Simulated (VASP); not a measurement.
From an unnamed-code input to VASP: BeI2 (distorted 1T (CdI2) bulk)

Unnamed-code input

```yaml
crystal:
  lattice:
    - [3.7764, -0.0382, -0.0875]
    - [-1.9213, 3.2264, 0.0388]
    - [-0.152, -0.01, 6.4317]
  atoms:
    - { symbol: Be, position: [0.9387, 0.9681, 0.983] }
    - { symbol: I, position: [0.3311, 0.6536, 0.2459] }
    - { symbol: I, position: [0.6877, 0.3155, 0.7728] }
kpoints:
  mp_grid: { grid: [6, 6, 4] }
hamiltonian:
  xc: pbe
scf:
  occupations: { method: fermi_dirac, width: 0.02 }
  n_extra_bands: 4
output:
  forces: true
  stress: true
  eigenvalues: true
```

Task: Write VASP inputs for this cell and level of theory.

Result: 

INCAR

```
NBANDS = 15
SIGMA = 0.02
ISIF = 2
NSW = 0
EDIFF = 1E-7
PREC = Accurate
LELF = .TRUE.
IBRION = -1
LWAVE = .FALSE.
NELM = 120
ENCUT = 520
GGA = PE
LASPH = .TRUE.
LCHARG = .TRUE.
ISMEAR = -1
LREAL = .FALSE.
```

KPOINTS

```
KPOINTS created by Atomic Simulation Environment
0
Gamma
6 6 4
0 0 0
```

POSCAR

```
Be I
 1.0000000000000000
     3.7764000000000002   -0.0382000000000000   -0.0875000000000000
    -1.9213000000000000    3.2263999999999999    0.0388000000000000
    -0.1520000000000000   -0.0100000000000000    6.4317000000000002
 Be  I
   1   2
Cartesian
  1.5354801500000002  3.0777894999999997  6.2777871300000001
 -0.0427724399999999  2.0936680200000000  1.5779434600000002
  1.8733945300000001  0.9839310600000001  4.9224854100000002
```

VASP ran with the recommended PBE PAW datasets (16 valence electrons in the cell). Other inputs would serve too.

```json
{"": "gap between bands v and c on the k mesh", "unnamed code": "1.80 eV", "VASP": "1.80 eV"}
{"": "least direct gap on the k mesh", "unnamed code": "2.73 eV", "VASP": "2.73 eV"}
{"": "pressure", "unnamed code": "4.6 GPa", "VASP": "4.6 GPa"}
{"": "largest force", "unnamed code": "1.21 eV/Å", "VASP": "1.22 eV/Å"}
```

Each program uses its own PAW datasets. VASP's cell holds 16 valence electrons and the unnamed code's 36. The unnamed code's stress includes a Pulay correction; VASP's doesn't.

Time and hardware: the PBE single point behind this (3 atoms in its input) took 58 s on one MPI rank of Intel Xeon Platinum 8488C. The command was `mpirun -np 1 vasp_std`. The host was shared with other jobs.
